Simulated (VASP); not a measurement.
# Al2W (P6/mmm) in VASP: single point with PBE

Aim: the single point of Al2W with PBE.

Everything below comes from runs of VASP 6.6.1. Logs are shortened: lines on timing, memory, paths and dates and some standing lists are left out, and cuts for length are marked.

## (1) The cell of the first run

The structure is hexagonal, space group P6/mmm (No. 191). Conventional cell: a = 2.744 Å, b = 2.744 Å, c = 8.352 Å, α = 90.00°, β = 90.00°, γ = 120.00°. Al (site symmetry 6mm) has 1 W at 2.67 Å and 7 Al at 2.74 to 3.00 Å within 3.5 Å. Within 3.5 Å of W (site symmetry 6/mmm) lie 2 Al at 2.67 Å and 6 W at 2.74 Å.

The cell was generated, and may not be a known phase.

## (2) Single point, PBE

INCAR reads:

```
SYSTEM = Al2W
ALGO = Normal
EDIFF = 1E-6
ENCUT = 500
GGA = PE
GGA_COMPAT = .False.
ISIF = 2
ISMEAR = 0
LASPH = .True.
LCHARG = .False.
LREAL = .False.
LWAVE = .False.
NBANDS = 17
NELM = 120
PREC = Accurate
SIGMA = 0.1
```

KPOINTS reads:

```
k-points
0
Gamma
  6 6 4
  0 0 0
```

POSCAR reads:

```
Al2W
1.0
    2.7437007835      0.0000000026      0.0000000000
   -1.3718503940      2.3761145776      0.0000000000
    0.0000000000      0.0000000000      8.3520165228
Al W
2 1
Direct
    0.0000000000      0.0000000000      0.6798059596
    0.0000000000      0.0000000000      0.3201940404
    0.0000000000      0.0000000000      0.0000000000
```

Potentials or basis: VASP PAW PBE potentials, release 64 (Al, W_sv).

Started as:

```
cat potpaw_PBE.64/Al/POTCAR potpaw_PBE.64/W_sv/POTCAR > POTCAR
mpirun -np 1 vasp_std > vasp.out
```

OUTCAR:

```text
SYSTEM = Al2W
   EDIFF = 1E-6
   ENCUT = 500
   GGA = PE
   ISIF = 2
   ISMEAR = 0
   LASPH = .True.
   LREAL = .False.
   NELM = 120
   PREC = Accurate

 ion  position               nearest neighbor table
   1  0.000  0.000  0.680-   3 2.67   2 3.00
   2  0.000  0.000  0.320-   3 2.67   1 3.00
   3  0.000  0.000  0.000-   1 2.67   2 2.67

  LATTYP: Found a hexagonal cell.
 ALAT       =     2.7437007835
 C/A-ratio  =     3.0440697371

  Lattice vectors:

 A1 = (   2.7437007835,   0.0000000026,   0.0000000000)
 A2 = (  -1.3718503940,   2.3761145776,   0.0000000000)
 A3 = (   0.0000000000,   0.0000000000,   8.3520165228)

Analysis of symmetry for initial positions (statically):
=====================================================================
 Subroutine PRICEL returns:
 Original cell was already a primitive cell.

 Routine SETGRP: Setting up the symmetry group for a
 hexagonal supercell.

 Subroutine GETGRP returns: Found 24 space group operations
 (whereof 24 operations were pure point group operations)
 out of a pool of 24 trial point group operations.

The static configuration has the point symmetry D_6h.

Analysis of symmetry for dynamics (positions and initial velocities):
=====================================================================
 Subroutine PRICEL returns:
 Original cell was already a primitive cell.

 Routine SETGRP: Setting up the symmetry group for a
 hexagonal supercell.

 Subroutine GETGRP returns: Found 24 space group operations
 (whereof 24 operations were pure point group operations)
 out of a pool of 24 trial point group operations.

The dynamic configuration has the point symmetry D_6h.

 Subroutine INISYM returns: Found 24 space group operations
 (whereof 24 operations are pure point group operations),
 and found     1 'primitive' translations

----------------------------------------------------------------------------------------

                                     Primitive cell

  volume of cell :      54.4497

  direct lattice vectors                    reciprocal lattice vectors
     2.743700784  0.000000003  0.000000000     0.364471230  0.210427563  0.000000000
    -1.371850394  2.376114578  0.000000000    -0.000000000  0.420855126  0.000000000
     0.000000000  0.000000000  8.352016523     0.000000000  0.000000000  0.119731564

  length of vectors
     2.743700784  2.743700784  8.352016523     0.420855126  0.420855126  0.119731564

  position of ions in fractional coordinates (direct lattice)
     0.000000000  0.000000000  0.679805960
     0.000000000  0.000000000  0.320194040
     0.000000000  0.000000000  0.000000000

  ion indices of the primitive-cell ions
   primitive index   ion index
                 1           1
                 2           2
                 3           3

----------------------------------------------------------------------------------------

 KPOINTS: k-points

Automatic generation of k-mesh.
 Grid dimensions read from file:
 generate k-points for:    6    6    4

 Generating k-lattice:

  Cartesian coordinates                     Fractional coordinates (reciprocal lattice)
     0.060745205  0.035071261  0.000000000     0.166666667 -0.000000000  0.000000000
    -0.000000000  0.070142521  0.000000000    -0.000000000  0.166666667  0.000000000
     0.000000000  0.000000000  0.029932891     0.000000000  0.000000000  0.250000000

  Length of vectors
     0.070142521  0.070142521  0.029932891

  Shift w.r.t. Gamma in fractional coordinates (k-lattice)
     0.000000000  0.000000000  0.000000000

 Subroutine IBZKPT returns following result:
 ===========================================

 Found     21 irreducible k-points:

 Following reciprocal coordinates:
            Coordinates               Weight
  0.000000  0.000000  0.000000      1.000000
  0.166667 -0.000000  0.000000      6.000000
  0.333333 -0.000000  0.000000      6.000000
  0.500000  0.000000  0.000000      3.000000
  0.166667  0.166667  0.000000      6.000000
  0.333333  0.166667  0.000000     12.000000
[... 13 lines left out ...]
  0.333333  0.166667  0.500000     12.000000
  0.333333  0.333333  0.500000      2.000000
   k-points           NKPTS =     21   k-points in BZ     NKDIM =     21   number of bands    NBANDS=     17
   number of dos      NEDOS =    301   number of ions     NIONS =      3
   total plane-waves  NPLWV =  25600
   dimension x,y,z NGX =    20 NGY =   20 NGZ =   64
   dimension x,y,z NGXF=    40 NGYF=   40 NGZF=  128
   ions per type =               2   1
   NGX,Y,Z   is equivalent  to a cutoff of  12.12, 12.12, 12.74 a.u.
   NGXF,Y,Z  is equivalent  to a cutoff of  24.24, 24.24, 25.48 a.u.
 SYSTEM =  Al2W
   PREC   = accura    normal or accurate (medium, high low for compatibility)
   ISTART =      0    job   : 0-new  1-cont  2-samecut
   ICHARG =      2    charge: 1-file 2-atom 10-const
   ISPIN  =      1    spin polarized calculation?
   LNONCOLLINEAR =      F non collinear calculations
   LSORBIT =      F    spin-orbit coupling
   LASPH  =      T    aspherical Exc in radial PAW
   ENCUT  =  500.0 eV  36.75 Ry    6.06 a.u.   5.00  5.00 15.23*2*pi/ulx,y,z
   NELM   =    120;   NELMIN=  2; NELMDL= -5     # of ELM steps
   EDIFF  = 0.1E-05   stopping-criterion for ELM
   LREAL  =      F    real-space projection
   EDIFFG = 0.1E-04   stopping-criterion for IOM
   NSW    =      0    number of steps for IOM
   IBRION =     -1    ionic relax: 0-MD 1-quasi-New 2-CG
   NFREE  =      0    steps in history (QN), initial steepest desc. (CG)
   ISIF   =      2    stress and relaxation
   ISYM   =      2    0-nonsym 1-usesym 2-fastsym
   POTIM  = 0.5000    time-step for ionic-motion
   TEBEG  =    0.0;   TEEND  =   0.0 temperature during run
   PSTRESS=    0.0 pullay stress
   NELECT =      20.0000    total number of electrons
   NUPDOWN=      -1.0000    fix difference up-down
   EMIN   =  10.00;   EMAX   =-10.00  energy-range for DOS
   EFERMI =   0.00;   METHOD = LEGACY
   ISMEAR =     0;   SIGMA  =   0.10  broadening in eV -4-tet -1-fermi 0-gaus
   EFERMI_NEDOS =   21; number of points for ismear=-14 and -15
   IALGO  =     38    algorithm
   IMIX   =      4    mixing-type and parameters
     AMIX     =   0.40;   BMIX     =  1.00
     AMIX_MAG =   1.60;   BMIX_MAG =  1.00
  volume/ion in A,a.u.               =      18.15       122.48
  Fermi-wavevector in a.u.,A,eV,Ry     =   1.172428  2.215568 18.702411  1.374588
  Thomas-Fermi vector in A             =   2.308857
   LORBIT       =      0    0 simple, 1 ext, 2 COOP (PROOUT), +10 PAW based schemes
   GGA     = PE    functional components
   LHFCALC =     F    Hartree Fock is set to
   AEXX    =    0.0000 exact exchange contribution
   IVDW    =     0    specifies the selected vdW correction
   LEPSILON=     F    determine dielectric tensor
   LRPA    =     F    only Hartree local field effects (RPA)
 non-spin polarized calculation
 Gauss-broadening in eV      SIGMA  =   0.10
  energy-cutoff  :      500.00
  volume of cell :       54.45
 maximum number of plane-waves:      1407
 NGX is ok and might be reduce to    20
   NGX =  9   NGY =  9   NGZ = 31

 number of electron      19.9999999 magnetization

 Free energy of the ion-electron system (eV)
  ---------------------------------------------------
  ext. energy  EPLUGINS =         0.00000000
  ---------------------------------------------------
  free energy    TOTEN  =       -18.51793627 eV

  energy without entropy =      -18.50211648  energy(sigma->0) =      -18.51002637

 E-fermi :   7.4854     XC(G=0): -10.7886

 val. band max:        7.4791159114   @ k =   0.3333  -0.0000   0.2500
 cond. band min:       7.5190141682   @ k =   0.3333   0.3333   0.5000
 fundamental gap:      0.0398982568
 Fermi energy:         7.4853888013

 k-point     1 :       0.0000    0.0000    0.0000
  band No.  band energies     occupation
      1     -66.2148      2.00000
      2     -30.5312      2.00000
      3     -29.7726      2.00000
      4     -29.7726      2.00000
      5      -2.3005      2.00000
      6      -0.5571      2.00000
[... 9 lines left out ...]
     16      21.0449      0.00000
     17      21.4350      0.00000

 k-point     2 :       0.1667   -0.0000    0.0000
  band No.  band energies     occupation
      1     -66.1861      2.00000
      2     -30.4847      2.00000
      3     -30.1002      2.00000
      4     -29.8475      2.00000
      5      -1.5382      2.00000
      6       0.1002      2.00000
[... 9 lines left out ...]
     16      16.6151      0.00000
     17      18.6256      0.00000

 k-point     3 :       0.3333   -0.0000    0.0000
  band No.  band energies     occupation
      1     -66.1283      2.00000
      2     -30.7196      2.00000
      3     -30.3904      2.00000
      4     -29.9942      2.00000
      5       0.6139      2.00000
      6       1.9261      2.00000
[... 9 lines left out ...]
     16      12.5343      0.00000
     17      15.4836      0.00000

 k-point     4 :       0.5000    0.0000    0.0000
  band No.  band energies     occupation
      1     -66.0992      2.00000
      2     -31.0137      2.00000
      3     -30.3427      2.00000
      4     -30.0661      2.00000
      5       2.7241      2.00000
      6       3.5040      2.00000
[... 9 lines left out ...]
     16      13.5997      0.00000
     17      14.0332      0.00000

 k-point     5 :       0.1667    0.1667    0.0000
  band No.  band energies     occupation
      1     -66.1428      2.00000
      2     -30.5090      2.00000
      3     -30.4141      2.00000
      4     -30.0226      2.00000
      5      -0.0748      2.00000
      6       1.3561      2.00000
[... 9 lines left out ...]
     16      13.8281      0.00000
     17      14.3422      0.00000

 k-point     6 :       0.3333    0.1667    0.0000
  band No.  band energies     occupation
      1     -66.0992      2.00000
      2     -30.8612      2.00000
      3     -30.3428      2.00000
      4     -30.2367      2.00000
      5       2.6665      2.00000
      6       3.4161      2.00000
[... 9 lines left out ...]
     16      12.5841      0.00000
     17      14.7441      0.00000

 k-point     7 :       0.3333    0.3333    0.0000
  band No.  band energies     occupation
      1     -66.0846      2.00000
      2     -30.6493      2.00000
      3     -30.6493      2.00000
      4     -30.3190      2.00000
      5       5.2867      2.00000
      6       5.2867      2.00000
[... 9 lines left out ...]
     16      13.3858      0.00000
     17      13.3858      0.00000

 k-point     8 :       0.0000    0.0000    0.2500
  band No.  band energies     occupation
      1     -66.2148      2.00000
      2     -30.5312      2.00000
      3     -29.7726      2.00000
      4     -29.7726      2.00000
      5      -2.1622      2.00000
      6      -1.0426      2.00000
[... 9 lines left out ...]
     16      20.8547      0.00000
     17      21.3599      0.00000
[... 143 lines left out ...]
      1     -66.1861      2.00000
      2     -30.4847      2.00000
      3     -30.1002      2.00000
      4     -29.8475      2.00000
      5      -1.1745      2.00000
      6      -0.7322      2.00000
[... 9 lines left out ...]
     16      16.1534      0.00000
     17      16.7647      0.00000

 k-point    17 :       0.3333   -0.0000    0.5000
  band No.  band energies     occupation
      1     -66.1283      2.00000
      2     -30.7196      2.00000
      3     -30.3904      2.00000
      4     -29.9942      2.00000
      5       0.8636      2.00000
      6       1.3946      2.00000
[... 9 lines left out ...]
     16      15.2632      0.00000
     17      16.0781      0.00000

 k-point    18 :       0.5000    0.0000    0.5000
  band No.  band energies     occupation
      1     -66.0992      2.00000
      2     -31.0137      2.00000
      3     -30.3427      2.00000
      4     -30.0661      2.00000
      5       2.7630      2.00000
      6       3.2452      2.00000
[... 9 lines left out ...]
     16      13.5997      0.00000
     17      16.1172      0.00000

 k-point    19 :       0.1667    0.1667    0.5000
  band No.  band energies     occupation
      1     -66.1428      2.00000
      2     -30.5090      2.00000
      3     -30.4141      2.00000
      4     -30.0226      2.00000
      5       0.1991      2.00000
      6       0.7640      2.00000
[... 9 lines left out ...]
     16      13.4615      0.00000
     17      14.6204      0.00000

 k-point    20 :       0.3333    0.1667    0.5000
  band No.  band energies     occupation
      1     -66.0992      2.00000
      2     -30.8612      2.00000
      3     -30.3428      2.00000
      4     -30.2367      2.00000
      5       2.7412      2.00000
      6       3.3123      2.00000
[... 9 lines left out ...]
     16      13.2429      0.00000
     17      14.3425      0.00000

 k-point    21 :       0.3333    0.3333    0.5000
  band No.  band energies     occupation
      1     -66.0846      2.00000
      2     -30.6492      2.00000
      3     -30.6492      2.00000
      4     -30.3190      2.00000
      5       5.0928      2.00000
      6       5.0928      2.00000
[... 9 lines left out ...]
     16      12.1542      0.00000
     17      14.8217      0.00000

------------------------ aborting loop because EDIFF is reached ----------------------------------------

  FORCE on cell =-STRESS in cart. coord.  units (eV):
  Direction    XX          YY          ZZ          XY          YZ          ZX
  --------------------------------------------------------------------------------------
  -------------------------------------------------------------------------------------
  Total        0.0841514      0.0841514      0.0062133      0.0000000      0.0000000     -0.0000000
  in kB        2.4761463      2.4761463      0.1828267      0.0000000      0.0000000     -0.0000000
  external PRESSURE =       1.7117064 kB  Pullay stress =       0.0000000 kB

 VOLUME and BASIS-vectors are now :
 -----------------------------------------------------------------------------
  energy-cutoff  :      500.00
  volume of cell :       54.45
      direct lattice vectors                 reciprocal lattice vectors
     2.743700784  0.000000003  0.000000000     0.364471230  0.210427563  0.000000000
    -1.371850394  2.376114578  0.000000000    -0.000000000  0.420855126  0.000000000
     0.000000000  0.000000000  8.352016523     0.000000000  0.000000000  0.119731564

 POSITION                                       TOTAL-FORCE (eV/Angst)
 -----------------------------------------------------------------------------------
      0.00000      0.00000      5.67775        -0.000000      0.000000     -0.011414
      0.00000      0.00000      2.67427         0.000000      0.000000      0.011414
      0.00000      0.00000      0.00000        -0.000000     -0.000000      0.000000
 -----------------------------------------------------------------------------------
    total drift:                               -0.000000      0.000000     -0.000000

  FREE ENERGIE OF THE ION-ELECTRON SYSTEM (eV)
  ---------------------------------------------------
  free  energy   TOTEN  =       -18.5179362655 eV

  energy  without entropy=      -18.5021164821  energy(sigma->0) =      -18.51002637
```

Wall time 20 s (1 thread of Intel Xeon (Emerald Rapids), shared host); peak memory 0.17 GiB.

Results:

| Item | Value |
| --- | --- |
| Free energy | -18.5179 eV |
| Pressure | 0.2 GPa |
| Largest force | 0.011 eV/Å |
| Band gap on the k mesh | zero (bands 10 and 11 overlap by 0.51 eV) |

Forces in eV/Å, atoms in the order of the input:
```
Al   0.000  0.000 -0.011
Al   0.000  0.000  0.011
W    0.000  0.000  0.000
```

Caveat: the k points lie up to 0.44 Å⁻¹ apart, too coarse for converged energies and pressures of a metal; spin-orbit coupling is left out, which moves the levels of the heavy elements.

The gap in the log of VASP goes by the Fermi energy; the results here count the filled bands.